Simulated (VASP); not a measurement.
Calculation: PBEsol GGA, VASP's PBE PAW potentials (set 64) (plane waves; VASP). For the first row: Numerical set-up: 400 eV cut-off, 14×14×14 Γ-centred mesh, tetrahedra with Blöchl corrections, potentials Sn_d Bi_d.

```json
[
 {"system": "SnBi (space group I-4m2)", "energy (eV/atom)": "-4.2529"},
 {"system": "Sn (beta)", "energy (eV/atom)": "-4.2599"},
 {"system": "Bi (a7)", "energy (eV/atom)": "-4.3033"}
]
```

The references are the elements' solids at the same level; no temperature or zero-point terms are added.    Spin-orbit coupling is left out, which shifts such energies by up to tenths of an eV for the heavy elements here.

What is the formation energy per atom of SnBi?

The references average (1×(-4.2599) + 1×(-4.3033))/2 = -4.2816 eV, so the formation energy is -4.2529 − (-4.2816) = 0.029 eV/atom.
